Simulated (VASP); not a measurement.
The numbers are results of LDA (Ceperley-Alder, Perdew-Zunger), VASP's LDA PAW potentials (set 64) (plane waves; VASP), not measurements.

Input for VASP

### POSCAR
```
C
1
    0.0000000000     5.4077757099     5.4077757099
    5.4077757099     0.0000000000     5.4077757099
    5.4077757099     5.4077757099     0.0000000000
C
54
Direct
  0.0000000000   0.0000000000   0.0000000000
  0.0000000000   0.0000000000   0.3333333333
  0.0000000000   0.0000000000   0.6666666667
  0.0000000000   0.3333333333   0.0000000000
  0.0000000000   0.3333333333   0.3333333333
  0.0000000000   0.3333333333   0.6666666667
  0.0000000000   0.6666666667   0.0000000000
  0.0000000000   0.6666666667   0.3333333333
  0.0000000000   0.6666666667   0.6666666667
  0.3333333333   0.0000000000   0.0000000000
  0.3333333333   0.0000000000   0.3333333333
  0.3333333333   0.0000000000   0.6666666667
  0.3333333333   0.3333333333   0.0000000000
  0.3333333333   0.3333333333   0.3333333333
  0.3333333333   0.3333333333   0.6666666667
  0.3333333333   0.6666666667   0.0000000000
  0.3333333333   0.6666666667   0.3333333333
  0.3333333333   0.6666666667   0.6666666667
  0.6666666667   0.0000000000   0.0000000000
  0.6666666667   0.0000000000   0.3333333333
  0.6666666667   0.0000000000   0.6666666667
  0.6666666667   0.3333333333   0.0000000000
  0.6666666667   0.3333333333   0.3333333333
  0.6666666667   0.3333333333   0.6666666667
  0.6666666667   0.6666666667   0.0000000000
  0.6666666667   0.6666666667   0.3333333333
  0.6666666667   0.6666666667   0.6666666667
  0.0833333333   0.0833333333   0.0833333333
  0.0833333333   0.0833333333   0.4166666667
  0.0833333333   0.0833333333   0.7500000000
  0.0833333333   0.4166666667   0.0833333333
  0.0833333333   0.4166666667   0.4166666667
  0.0833333333   0.4166666667   0.7500000000
  0.0833333333   0.7500000000   0.0833333333
  0.0833333333   0.7500000000   0.4166666667
  0.0833333333   0.7500000000   0.7500000000
  0.4166666667   0.0833333333   0.0833333333
  0.4166666667   0.0833333333   0.4166666667
  0.4166666667   0.0833333333   0.7500000000
  0.4166666667   0.4166666667   0.0833333333
  0.4166666667   0.4166666667   0.4166666667
  0.4166666667   0.4166666667   0.7500000000
  0.4166666667   0.7500000000   0.0833333333
  0.4166666667   0.7500000000   0.4166666667
  0.4166666667   0.7500000000   0.7500000000
  0.7500000000   0.0833333333   0.0833333333
  0.7500000000   0.0833333333   0.4166666667
  0.7500000000   0.0833333333   0.7500000000
  0.7500000000   0.4166666667   0.0833333333
  0.7500000000   0.4166666667   0.4166666667
  0.7500000000   0.4166666667   0.7500000000
  0.7500000000   0.7500000000   0.0833333333
  0.7500000000   0.7500000000   0.4166666667
  0.7500000000   0.7500000000   0.7500000000
```

INCAR:
```
# general
SYSTEM          =C
PREC            =Accurate
ENCUT           =520
LREAL           =F
LASPH           =T

# electronic loop
EDIFF           =1E-7
NELM            =100
ALGO            =Normal

# smearing
ISMEAR          =0
SIGMA           =0.05

# ions
IBRION          =6
NSW             =1
ISIF            =2
POTIM           =0.015
NFREE           =2

# output
LWAVE           =F
LCHARG          =F

# other
LPHON_DISPERSION=T
```

File KPOINTS:
```
Automatic mesh
0
Gamma
3 3 3
0 0 0
```

### QPOINTS
```
k-points along high-symmetry lines
13
Line-mode
Cartesian
  0.000000   0.000000   0.000000 ! GAMMA
  0.000000   0.277378   0.000000 ! X

  0.000000   0.277378   0.000000 ! X
  0.069345   0.277378   0.069345 ! U

  0.208034   0.208034   0.000000 ! K
  0.000000   0.000000   0.000000 ! GAMMA

  0.000000   0.000000   0.000000 ! GAMMA
  0.138689   0.138689   0.138689 ! L

  0.138689   0.138689   0.138689 ! L
  0.138689   0.277378   0.000000 ! W

  0.138689   0.277378   0.000000 ! W
  0.000000   0.277378   0.000000 ! X
```

POTCAR, in this order: C (LDA.64 set). Program: vasp_std.

Output of the run:

OSZICAR:
```
       N       E                     dE             d eps       ncg     rms          rms(c)
DAV:   1     0.660701854056E+03    0.66070E+03   -0.11661E+05  1088   0.156E+03
DAV:   2    -0.507065536605E+03   -0.11678E+04   -0.11274E+04  1360   0.292E+02
DAV:   3    -0.563722219165E+03   -0.56657E+02   -0.56264E+02  1296   0.633E+01
DAV:   4    -0.564993031995E+03   -0.12708E+01   -0.12657E+01  1352   0.971E+00
DAV:   5    -0.565028000495E+03   -0.34968E-01   -0.34918E-01  1320   0.155E+00    0.284E+01
DAV:   6    -0.550380995516E+03    0.14647E+02   -0.11007E+01  1208   0.807E+00    0.165E+01
DAV:   7    -0.545241497282E+03    0.51395E+01   -0.13195E+01  1200   0.886E+00    0.335E+00
DAV:   8    -0.545228146966E+03    0.13350E-01   -0.32226E-01  1304   0.149E+00    0.140E-01
DAV:   9    -0.545228142163E+03    0.48034E-05   -0.66992E-03  1288   0.222E-01    0.666E-02
DAV:  10    -0.545228258376E+03   -0.11621E-03   -0.37765E-04  1288   0.503E-02    0.333E-02
DAV:  11    -0.545228220420E+03    0.37956E-04   -0.10332E-04  1272   0.251E-02    0.173E-03
DAV:  12    -0.545228220530E+03   -0.10975E-06   -0.22335E-06  1424   0.391E-03    0.151E-03
DAV:  13    -0.545228220512E+03    0.17535E-07   -0.18189E-08   840   0.459E-04
   1 F= -.54522822E+03 E0= -.54522822E+03  d E =-.783328E-18
 Found     1 degrees of freedom:
       N       E                     dE             d eps       ncg     rms          rms(c)
DAV:   1    -0.545223213421E+03    0.50071E-02   -0.50657E-01  2328   0.214E+00    0.131E-01
DAV:   2    -0.545223721376E+03   -0.50796E-03   -0.77457E-03  2688   0.245E-01    0.841E-02
DAV:   3    -0.545223600635E+03    0.12074E-03   -0.40990E-04  2592   0.654E-02    0.336E-02
DAV:   4    -0.545223595162E+03    0.54721E-05   -0.10276E-04  2648   0.274E-02    0.145E-02
DAV:   5    -0.545223594297E+03    0.86580E-06   -0.69836E-06  2648   0.787E-03    0.493E-03
DAV:   6    -0.545223594057E+03    0.24009E-06   -0.18762E-06  2688   0.435E-03    0.176E-03
DAV:   7    -0.545223594067E+03   -0.10537E-07   -0.20021E-07  1824   0.122E-03
   2 F= -.54522359E+03 E0= -.54522359E+03  d E =-.115882E-16
       N       E                     dE             d eps       ncg     rms          rms(c)
DAV:   1    -0.545222670386E+03    0.92367E-03   -0.16528E+00  2272   0.369E+00    0.262E-01
DAV:   2    -0.545224060280E+03   -0.13899E-02   -0.25499E-02  2688   0.441E-01    0.164E-01
DAV:   3    -0.545223603793E+03    0.45649E-03   -0.18282E-03  2632   0.136E-01    0.550E-02
DAV:   4    -0.545223597605E+03    0.61880E-05   -0.40432E-04  2632   0.537E-02    0.294E-02
DAV:   5    -0.545223594969E+03    0.26361E-05   -0.35322E-05  2656   0.167E-02    0.904E-03
DAV:   6    -0.545223594063E+03    0.90541E-06   -0.67653E-06  2632   0.802E-03    0.397E-03
DAV:   7    -0.545223594079E+03   -0.15501E-07   -0.62182E-07  2576   0.207E-03
   3 F= -.54522359E+03 E0= -.54522359E+03  d E =-.206521E-16
```

OUTCAR:
```
------------------------ aborting loop because EDIFF is reached ----------------------------------------
  FORCE on cell =-STRESS in cart. coord.  units (eV):
  Direction    XX          YY          ZZ          XY          YZ          ZX
  --------------------------------------------------------------------------------------
  Total      -48.3075939    -48.3024080    -48.3024080     -0.0000000     -0.0166476      0.0000000
  in kB     -244.7033874   -244.6771179   -244.6771179     -0.0000000     -0.0843289      0.0000000
  external PRESSURE =    -244.6858744 kB  Pullay stress =       0.0000000 kB
  volume of cell :      316.29
      direct lattice vectors                 reciprocal lattice vectors
     0.000000000  5.407775710  5.407775710    -0.092459456  0.092459456  0.092459456
     5.407775710  0.000000000  5.407775710     0.092459456 -0.092459456  0.092459456
     5.407775710  5.407775710  0.000000000     0.092459456  0.092459456 -0.092459456
 POSITION                                       TOTAL-FORCE (eV/Angst)
 -----------------------------------------------------------------------------------
     -0.01500      0.00000      0.00000         0.617306     -0.000000      0.000000
      1.80259      1.80259      0.00000        -0.021881     -0.023135     -0.009288
      3.60518      3.60518      0.00000        -0.022302     -0.023673      0.009383
      1.80259      0.00000      1.80259        -0.021881     -0.009288     -0.023135
      3.60518      1.80259      1.80259        -0.000867     -0.000615     -0.000615
      5.40778      3.60518      1.80259         0.022097      0.009491     -0.009491
      3.60518      0.00000      3.60518        -0.022302      0.009383     -0.023673
      5.40778      1.80259      3.60518         0.022097     -0.009491      0.009491
      7.21037      3.60518      3.60518        -0.000856     -0.000612     -0.000612
      0.00000      1.80259      1.80259         0.021871      0.009162      0.009162
      1.80259      3.60518      1.80259        -0.000847     -0.000601      0.000601
      3.60518      5.40778      1.80259        -0.022302     -0.009383      0.023673
      1.80259      1.80259      3.60518        -0.000847      0.000601     -0.000601
      3.60518      3.60518      3.60518        -0.000867      0.000615      0.000615
      5.40778      5.40778      3.60518        -0.000955     -0.000007      0.000001
      3.60518      1.80259      5.40778        -0.022302      0.023673     -0.009383
      5.40778      3.60518      5.40778        -0.000955      0.000001     -0.000007
      7.21037      5.40778      5.40778        -0.001647     -0.000000      0.000000
      0.00000      3.60518      3.60518         0.021871     -0.009162     -0.009162
      1.80259      5.40778      3.60518        -0.021881      0.009288      0.023135
      3.60518      7.21037      3.60518        -0.000877     -0.000611      0.000611
      1.80259      3.60518      5.40778        -0.021881      0.023135      0.009288
      3.60518      5.40778      5.40778        -0.001632     -0.000000      0.000000
      5.40778      7.21037      5.40778        -0.000955     -0.000001      0.000007
      3.60518      3.60518      7.21037        -0.000877      0.000611     -0.000611
      5.40778      5.40778      7.21037        -0.000955      0.000007     -0.000001
      7.21037      7.21037      7.21037        -0.000856      0.000612      0.000612
      0.90130      0.90130      0.90130        -0.126648     -0.021559     -0.021559
      2.70389      2.70389      0.90130        -0.001923     -0.002190     -0.000006
      4.50648      4.50648      0.90130        -0.130964     -0.025508      0.025508
      2.70389      0.90130      2.70389        -0.001923     -0.000006     -0.002190
      4.50648      2.70389      2.70389        -0.009392      0.000000      0.000000
      6.30907      4.50648      2.70389         0.002453      0.000322      0.001405
      4.50648      0.90130      4.50648        -0.130964      0.025508     -0.025508
      6.30907      2.70389      4.50648         0.002453      0.001405      0.000322
      8.11166      4.50648      4.50648         0.000867      0.001404      0.001404
      0.90130      2.70389      2.70389        -0.009221     -0.000000      0.000000
      2.70389      4.50648      2.70389        -0.001923      0.000006      0.002190
      4.50648      6.30907      2.70389         0.002511      0.000315     -0.001433
      2.70389      2.70389      4.50648        -0.001923      0.002190      0.000006
      4.50648      4.50648      4.50648         0.000695      0.000251      0.000251
      6.30907      6.30907      4.50648         0.000700      0.000255     -0.000255
      4.50648      2.70389      6.30907         0.002511     -0.001433      0.000315
      6.30907      4.50648      6.30907         0.000700     -0.000255      0.000255
      8.11166      6.30907      6.30907         0.000867     -0.001404     -0.001404
      0.90130      4.50648      4.50648        -0.126648      0.021559      0.021559
      2.70389      6.30907      4.50648         0.000936      0.001433     -0.001433
      4.50648      8.11166      4.50648         0.002511      0.001433     -0.000315
      2.70389      4.50648      6.30907         0.000936     -0.001433      0.001433
      4.50648      6.30907      6.30907         0.000695     -0.000251     -0.000251
      6.30907      8.11166      6.30907         0.002453     -0.001405     -0.000322
      4.50648      4.50648      8.11166         0.002511     -0.000315      0.001433
      6.30907      6.30907      8.11166         0.002453     -0.000322     -0.001405
      8.11166      8.11166      8.11166         0.000755     -0.000000      0.000000
 -----------------------------------------------------------------------------------
    total drift:                                0.000061     -0.000000     -0.000000
  FREE ENERGIE OF THE ION-ELECTRON SYSTEM (eV)
  ---------------------------------------------------
  free  energy   TOTEN  =      -545.2235940789 eV

  energy  without entropy=     -545.2235940789  energy(sigma->0) =     -545.22359408
```
(Selected blocks of OUTCAR.)

The cell is a supercell, built from C (diamond) and deliberately stretched beyond its equilibrium volume, as one point of a series of phonons against volume. Hence the large negative pressure.
